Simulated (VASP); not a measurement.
All values below come from vdW-DF-cx, VASP's PBE PAW potentials (set 64) (plane waves; VASP 6.6.1).

Input for VASP

### INCAR
```
SYSTEM = BN
PREC = Accurate; ENCUT = 520; LREAL = .False.
LASPH = .True.
EDIFF = 1E-7; NELM = 100; ALGO = Normal
ISMEAR = -5
GGA = CX; LUSE_VDW = .True.; AGGAC = 0.0
ISIF = 2
LWAVE = .False.; LCHARG = .True.; LORBIT = 11
NEDOS = 601
LEFG = .True.
```

### POSCAR
```
BN
1
    1.2753307080    -2.2089378033     0.0000000000
    1.2753307080     2.2089378033     0.0000000000
    0.0000000000     0.0000000000     4.2196529394
B N
2 2
Direct
  0.6666670000   0.3333330000   0.5003422489
  0.3333330000   0.6666670000   0.0003422489
  0.6666670000   0.3333330000   0.8746577511
  0.3333330000   0.6666670000   0.3746577511
```

File KPOINTS:
```
Automatic mesh
0
Gamma
11 11 6
0 0 0
```

POTCAR, in this order: B N (PBE.64 set). Program: vasp_std.

Output of the run:

**OUTCAR**
```
 ion  position               nearest neighbor table
   1  0.667  0.333  0.500-   4 1.57   4 1.57   4 1.57   3 1.58
   2  0.333  0.667  0.000-   3 1.57   3 1.57   3 1.57   4 1.58
   3  0.667  0.333  0.875-   2 1.57   2 1.57   2 1.57   1 1.58
   4  0.333  0.667  0.375-   1 1.57   1 1.57   1 1.57   2 1.58
  LATTYP: Found a hexagonal cell.
 ALAT       =     2.5506616070
 C/A-ratio  =     1.6543366348
 Subroutine PRICEL returns:
 Original cell was already a primitive cell.
 Subroutine GETGRP returns: Found 12 space group operations
The static configuration has the point symmetry C_3v.
 The point group associated with its full space group is C_6v.
The dynamic configuration has the point symmetry C_3v.
 Subroutine INISYM returns: Found 12 space group operations
 Subroutine IBZKPT returns following result:
 Found     64 irreducible k-points:

 Following reciprocal coordinates:
            Coordinates               Weight
  0.000000  0.000000  0.000000      1.000000
  0.090909  0.000000  0.000000      6.000000
  0.181818  0.000000  0.000000      6.000000
  0.272727  0.000000  0.000000      6.000000
  0.363636  0.000000  0.000000      6.000000
  0.454545 -0.000000  0.000000      6.000000
  0.090909  0.090909  0.000000      6.000000
  0.181818  0.090909  0.000000     12.000000
  0.272727  0.090909  0.000000     12.000000
  0.363636  0.090909  0.000000     12.000000
  0.454545  0.090909  0.000000      6.000000
  0.181818  0.181818  0.000000      6.000000
  0.272727  0.181818  0.000000     12.000000
  0.363636  0.181818  0.000000     12.000000
  0.272727  0.272727  0.000000      6.000000
  0.363636  0.272727  0.000000      6.000000
  0.000000  0.000000  0.166667      2.000000
  0.090909  0.000000  0.166667     12.000000
  0.181818  0.000000  0.166667     12.000000
  0.272727  0.000000  0.166667     12.000000
...
```

OSZICAR:
```
       N       E                     dE             d eps       ncg     rms          rms(c)
DAV:   1     0.540113335010E+02    0.54011E+02   -0.87822E+03  1536   0.130E+03
DAV:   2    -0.309734643820E+02   -0.84985E+02   -0.80212E+02  2136   0.274E+02
DAV:   3    -0.333934143312E+02   -0.24199E+01   -0.24121E+01  2044   0.473E+01
DAV:   4    -0.334066800375E+02   -0.13266E-01   -0.13258E-01  1876   0.359E+00
DAV:   5    -0.334068261474E+02   -0.14611E-03   -0.14608E-03  2000   0.354E-01    0.956E+00
DAV:   6    -0.316495445332E+02    0.17573E+01   -0.48921E+00  1916   0.182E+01    0.458E+00
DAV:   7    -0.315235622286E+02    0.12598E+00   -0.23504E-01  1840   0.458E+00    0.273E+00
DAV:   8    -0.314910923816E+02    0.32470E-01   -0.69187E-02  1736   0.232E+00    0.232E-01
DAV:   9    -0.314901599547E+02    0.93243E-03   -0.23681E-03  1956   0.497E-01    0.103E-01
DAV:  10    -0.314903149791E+02   -0.15502E-03   -0.31696E-04  1840   0.175E-01    0.248E-02
DAV:  11    -0.314903150260E+02   -0.46909E-07   -0.51209E-05  1944   0.624E-02    0.924E-03
DAV:  12    -0.314903161277E+02   -0.11018E-05   -0.42837E-06  1940   0.216E-02    0.191E-03
DAV:  13    -0.314903162413E+02   -0.11360E-06   -0.15145E-07  1364   0.418E-03    0.539E-04
DAV:  14    -0.314903162433E+02   -0.20007E-08   -0.16684E-08  1052   0.155E-03
   1 F= -.31490316E+02 E0= -.31490316E+02  d E =0.000000E+00
```

File OUTCAR:
```
------------------------ aborting loop because EDIFF is reached ----------------------------------------
  FORCE on cell =-STRESS in cart. coord.  units (eV):
  Direction    XX          YY          ZZ          XY          YZ          ZX
  --------------------------------------------------------------------------------------
  Total        0.0005191      0.0005191      0.0031693      0.0000000     -0.0000000      0.0000000
  in kB        0.0349828      0.0349828      0.2135798      0.0000000     -0.0000000      0.0000000
  external PRESSURE =       0.0945151 kB  Pullay stress =       0.0000000 kB
  volume of cell :       23.77
      direct lattice vectors                 reciprocal lattice vectors
     1.275330708 -2.208937803  0.000000000     0.392055172 -0.226353136  0.000000000
     1.275330708  2.208937803  0.000000000     0.392055172  0.226353136  0.000000000
     0.000000000  0.000000000  4.219652939     0.000000000  0.000000000  0.236986315
  FREE ENERGIE OF THE ION-ELECTRON SYSTEM (eV)
  ---------------------------------------------------
  free  energy   TOTEN  =       -31.4903162433 eV

  energy  without entropy=      -31.4903162433  energy(sigma->0) =      -31.49031624

 total charge

# of ion       s       p       d       tot
------------------------------------------
    1        0.674   1.345   0.000   2.019
    2        0.674   1.345   0.000   2.019
    3        1.211   2.760   0.000   3.971
    4        1.211   2.760   0.000   3.971
--------------------------------------------------
tot          3.770   8.209   0.000  11.979

 Electric field gradients after diagonalization (V/A^2)
 (convention: |V_zz| > |V_xx| > |V_yy|)
----------------------------------------------------------------------
 ion       V_xx      V_yy      V_zz     asymmetry (V_yy - V_xx)/ V_zz
----------------------------------------------------------------------
   1      -0.415    -0.415     0.830       0.000
   2      -0.415    -0.415     0.830       0.000
   3      -2.366    -2.363     4.729       0.001
   4      -2.366    -2.364     4.729       0.000
```
(Selected blocks of OUTCAR.)

File OUTCAR:
```
 val. band max:        7.4736980100   @ k =   0.0000   0.0000   0.0000

 cond. band min:      12.7349914076   @ k =   0.3636   0.2727   0.0000


 Fermi energy:         7.5178450376

 k-point     1 :       0.0000    0.0000    0.0000
  band No.  band energies     occupation
      1     -12.8559      2.00000
      2      -8.7064      2.00000
      3      -3.4212      2.00000
      4       5.3663      2.00000
      5       5.3663      2.00000
      6       7.1891      2.00000
      7       7.4736      2.00000
      8       7.4737      2.00000
      9      15.8500      0.00000
     10      15.8500      0.00000
     11      16.0783      0.00000
     12      16.9755      0.00000

 k-point     2 :       0.0909    0.0000    0.0000
  band No.  band energies     occupation
      1     -12.6763      2.00000
      2      -8.5688      2.00000
      3      -3.2432      2.00000
      4       4.5538      2.00000
      5       5.0350      2.00000
      6       6.8002      2.00000
      7       7.0157      2.00000
      8       7.2886      2.00000
      9      15.5507      0.00000
     10      16.2049      0.00000
     11      16.3739      0.00000
     12      17.5491      0.00000

 k-point     3 :       0.1818    0.0000    0.0000
  band No.  band energies     occupation
      1     -12.1445      2.00000
      2      -8.1791      2.00000
      3      -2.7175      2.00000
      4       2.6628      2.00000
      5       4.2866      2.00000
      6       5.1875      2.00000
      7       6.4857      2.00000
      8       6.7938      2.00000
      9      15.0807      0.00000
     10      16.7779      0.00000
     11      17.0047      0.00000
     12      18.3766      0.00000

 k-point     4 :       0.2727    0.0000    0.0000
  band No.  band energies     occupation
      1     -11.2859      2.00000
      2      -7.6326      2.00000
      3      -1.8759      2.00000
      4       0.5260      2.00000
      5       3.2406      2.00000
      6       3.4953      2.00000
...
```

The compound is BN in the wurtzite structure, a metastable high-pressure form. It was relaxed first. The 11 × 11 × 6 mesh misses the point K (1/3, 1/3, 0), where the conduction band of wurtzite BN has its minimum, so the gap between the printed band edges is somewhat too wide.
